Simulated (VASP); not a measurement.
# InBrCl₂: screened Coulomb integrals of an active space by constrained RPA

InBrCl₂, molecule in box, 4 atoms in the cell.

| Functional | Screened Coulomb integral, mean over all pairs of target states (eV) | Bare Coulomb integral, mean over all pairs (eV) | Screened exchange between different states, mean (eV) | Bare exchange between different states, mean (eV) | Time (s) |
|---|---|---|---|---|---|
| LDA | 5.54 | 7.87 | 0.15 | 0.21 | 1013 |
| PBE | 5.54 | 7.85 | 0.15 | 0.20 | 978 |
| r2SCAN | 5.78 | 7.94 | 0.15 | 0.20 | 1452 |
| PBE0 | 5.96 | 7.80 | 0.15 | 0.20 | 1008 |
| HSE06 | 5.78 | 7.82 | 0.15 | 0.20 | 908 |

Limits: state 2 reaches far out, so the box's size bears on the integrals with it; the molecule sits in a small periodic box, and no larger one was tried.

## Input of the first row

INCAR.step1:
```
SYSTEM = InBrCl2
ALGO = Normal
EDIFF = 1E-7
ENCUT = 350
GGA = CA
ISMEAR = -1
LASPH = .True.
LCHARG = .False.
LWAVE = .True.
NELM = 150
PREC = Accurate
SIGMA = 0.02
```

INCAR.step2, as INCAR.step1 but for:
```
- ALGO = Normal
- NELM = 150
+ ALGO = Exact
+ LOPTICS = .True.
+ NBANDS = 137
+ NELM = 1
```

INCAR.step3:
```
SYSTEM = InBrCl2
ALGO = CRPA
ENCUT = 350
ENCUTGW = 90
GGA = CA
ISMEAR = -1
LASPH = .True.
LCHARG = .False.
LOCALIZED_BASIS = BLOCH
LWAVE = .False.
NBANDS = 140
NCRPA_BANDS = 17 18
NTARGET_STATES = 17 18
PREC = Accurate
PRECFOCK = Fast
SIGMA = 0.02
```

KPOINTS:
```
k-points
0
Gamma
  1 1 1
```

POSCAR:
```
InBrCl2
1.0
    8.9200000000      0.0000000000      0.0000000000
    0.0000000000      7.8100000000      0.0000000000
    0.0000000000      0.0000000000      7.6000000000
Cl In Br
2 1 1
Direct
    0.2803363200      0.3203777200      0.6708486800
    0.7196636800      0.3731562000      0.6315855200
    0.4832511200      0.4549231800      0.5465592000
    0.4484529200      0.6796222800      0.3291513200
```

Commands (each step's output is kept before the next begins):
```
cat potpaw_LDA.64/Cl_GW/POTCAR potpaw_LDA.64/In_d_GW/POTCAR potpaw_LDA.64/Br_GW/POTCAR > POTCAR
cp INCAR.step1 INCAR
mpirun -np 4 vasp_std > vasp.out
cp INCAR.step2 INCAR
mpirun -np 4 vasp_std > vasp.out
cp INCAR.step3 INCAR
mpirun -np 4 vasp_std > vasp.out
```

Changes of the last row against the first:
```
(all steps)
- GGA = CA
+ GGA = PE
+ LHFCALC = True
+ HFSCREEN = 0.2
- cat potpaw_LDA.64/Cl_GW/POTCAR potpaw_LDA.64/In_d_GW/POTCAR potpaw_LDA.64/Br_GW/POTCAR > POTCAR
+ cat potpaw_PBE.64/Cl_GW/POTCAR potpaw_PBE.64/In_d_GW/POTCAR potpaw_PBE.64/Br_GW/POTCAR > POTCAR
```

VASP 6.6.1 took 1013 s on 4 cores (Intel Xeon Platinum 8488C (Sapphire Rapids)), a shared host.
